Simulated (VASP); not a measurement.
Method: PBE GGA, VASP's PBE PAW potentials (set 64) (plane waves; VASP).

Input for VASP

File POSCAR:
```
TiSe
1
    4.3158850000     0.0000000000     0.0000000000
   -2.1579420000     3.7376660000     0.0000000000
    0.0000000000     0.0000000000     7.0684230000
Ti Se
2 2
Direct
  0.6666670000   0.3333330000   0.0000000000
  0.3333330000   0.6666670000   0.5000000000
  0.6666670000   0.3333330000   0.6252000000
  0.3333330000   0.6666670000   0.1252000000
```

### INCAR
```
ALGO = Normal
EDIFF = 1E-6
ENCUT = 400
GGA = PE
ISIF = 2
ISMEAR = 0
KGAMMA = F
KSPACING = 0.5
LASPH = T
LCHARG = F
LMAXMIX = 4
LREAL = F
LWAVE = F
NELM = 100
PREC = Accurate
SIGMA = 0.05
SYSTEM = TiSe
```

POTCAR, in this order: Ti_sv Se (PBE.64 set). Program: vasp_std.

Gaps are read on the run's mesh, which can miss a band edge.

**Question.** Estimate the energy per atom (σ→0), pressure, largest force, band gap (on the k-mesh).

**Answer.** 
```json
{
  "energy per atom (σ→0)": "-6072 meV/atom",
  "band gap (on the k-mesh)": "none (metal, semimetal or under 0.01 eV)",
  "pressure": "-8.49 GPa",
  "largest_force": "0.306 eV/Å"
}
```

**OSZICAR**
```
...
DAV:   9    -0.242946140976E+02   -0.13453E-02   -0.19232E-02   352   0.110E+00    0.245E-01
DAV:  10    -0.242948908794E+02   -0.27678E-03   -0.90121E-03   384   0.364E-01    0.125E-01
DAV:  11    -0.242948182751E+02    0.72604E-04   -0.13568E-03   366   0.252E-01    0.442E-02
DAV:  12    -0.242948475441E+02   -0.29269E-04   -0.15540E-04   368   0.862E-02    0.102E-02
DAV:  13    -0.242948516278E+02   -0.40837E-05   -0.28525E-05   330   0.278E-02    0.553E-03
DAV:  14    -0.242948528024E+02   -0.11746E-05   -0.49929E-06   288   0.171E-02    0.210E-03
DAV:  15    -0.242948525923E+02    0.21013E-06   -0.55350E-07   234   0.615E-03
   1 F= -.24294853E+02 E0= -.24286858E+02  d E =-.159885E-01
```

The structure was generated: TiSe was put into the wurtzite type (P6_3mc), which need not be its known phase. The cell was not relaxed at this level. The run is without spin polarization, so magnetic states, which may lie lower and change the pressure, forces and gap, were not tried. The run is one of a series of settings (KGAMMA = .FALSE., KSPACING = 0.5, KPOINTS file removed against the base run), some of them coarse on purpose.
